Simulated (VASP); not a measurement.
Calculation: LDA (Ceperley-Alder, Perdew-Zunger), VASP's LDA PAW potentials (set 64) (plane waves; VASP).

VASP ran on this input.

**INCAR**
```
SYSTEM = TlCl
PREC = Accurate
ENCUT = 400
EDIFF = 1E-7
NELM = 100
ALGO = Normal
LREAL = .FALSE.
LASPH = .TRUE.
ISMEAR = 0
SIGMA = 0.05
LMAXMIX = 4
LWAVE = .FALSE.
LCHARG = .FALSE.
LORBIT = 11
ICHARG = 11
```

**KPOINTS**
```
k-points along high-symmetry lines
15
Line-mode
Reciprocal
  0.000000   0.000000   0.000000 ! GAMMA
  0.000000   0.500000   0.000000 ! X

  0.000000   0.500000   0.000000 ! X
  0.500000   0.500000   0.000000 ! M

  0.500000   0.500000   0.000000 ! M
  0.000000   0.000000   0.000000 ! GAMMA

  0.000000   0.000000   0.000000 ! GAMMA
  0.500000   0.500000   0.500000 ! R

  0.500000   0.500000   0.500000 ! R
  0.000000   0.500000   0.000000 ! X

  0.500000   0.500000   0.500000 ! R
  0.500000   0.500000   0.000000 ! M
```

File POSCAR:
```
TlCl
1
    3.6953272533     0.0000000000     0.0000000000
    0.0000000000     3.6953272533     0.0000000000
    0.0000000000     0.0000000000     3.6953272533
Tl Cl
1 1
Direct
  0.0000000000   0.0000000000   0.0000000000
  0.5000000000   0.5000000000   0.5000000000
```

POTCAR, in this order: Tl_d Cl (LDA.64 set). Program: vasp_std. Read from the step before: CHGCAR.

Output of the run:

**OSZICAR**
```
       N       E                     dE             d eps       ncg     rms          rms(c)
DAV:   1     0.790832514878E+02    0.79083E+02   -0.90473E+03  2720   0.103E+03
DAV:   2    -0.409092786777E+01   -0.83174E+02   -0.80187E+02  3258   0.227E+02
DAV:   3    -0.671579198275E+01   -0.26249E+01   -0.26210E+01  2748   0.377E+01
DAV:   4    -0.673374217676E+01   -0.17950E-01   -0.17950E-01  3048   0.373E+00
DAV:   5    -0.673396432520E+01   -0.22215E-03   -0.22215E-03  2910   0.393E-01
DAV:   6    -0.673396840830E+01   -0.40831E-05   -0.40830E-05  3108   0.529E-02
DAV:   7    -0.673396849616E+01   -0.87857E-07   -0.87891E-07  2994   0.729E-03
   1 F= -.67339685E+01 E0= -.67339685E+01  d E =-.698802E-17
```

### OUTCAR
```
 val. band max:        3.8343522847   @ k =   0.0000   0.5000   0.0000

 cond. band min:       5.3814854290   @ k =   0.0000   0.5000   0.0000



 k-point     1 :       0.0000    0.0000    0.0000
  band No.  band energies     occupation
      1     -10.6285      2.00000
      2      -6.4097      2.00000
      3      -6.4097      2.00000
      4      -6.0690      2.00000
      5      -6.0690      2.00000
      6      -6.0690      2.00000
      7      -1.1507      2.00000
      8       1.7308      2.00000
      9       1.7308      2.00000
     10       1.7308      2.00000
     11      11.1327      0.00000
     12      11.1327      0.00000
     13      11.8807      0.00000
     14      11.8807      0.00000

 k-point     2 :       0.0000    0.0357    0.0000
  band No.  band energies     occupation
      1     -10.6242      2.00000
      2      -6.4094      2.00000
      3      -6.4066      2.00000
      4      -6.0706      2.00000
      5      -6.0706      2.00000
      6      -6.0688      2.00000
      7      -1.1718      2.00000
      8       1.7375      2.00000
      9       1.7375      2.00000
     10       1.7478      2.00000
     11      10.9920      0.00000
     12      11.1396      0.00000
     13      11.8580      0.00000
     14      11.8618      0.00000

 k-point     3 :       0.0000    0.0714    0.0000
  band No.  band energies     occupation
      1     -10.6113      2.00000
      2      -6.4085      2.00000
      3      -6.3977      2.00000
      4      -6.0753      2.00000
      5      -6.0753      2.00000
      6      -6.0684      2.00000
      7      -1.2332      2.00000
      8       1.7572      2.00000
      9       1.7572      2.00000
     10       1.7977      2.00000
     11      10.6618      0.00000
     12      11.1603      0.00000
     13      11.7912      0.00000
     14      11.7912      0.00000

 k-point     4 :       0.0000    0.1071    0.0000
  band No.  band energies     occupation
      1     -10.5905      2.00000
...
```

The density is held fixed in this step, so its total energy and stress have no physical meaning. Unless said otherwise, spin-orbit coupling is left out, though it shifts the bands of the heavy elements here.

The compound is TlCl in the CsCl type structure. It was relaxed first, which changed the volume by -11 %.
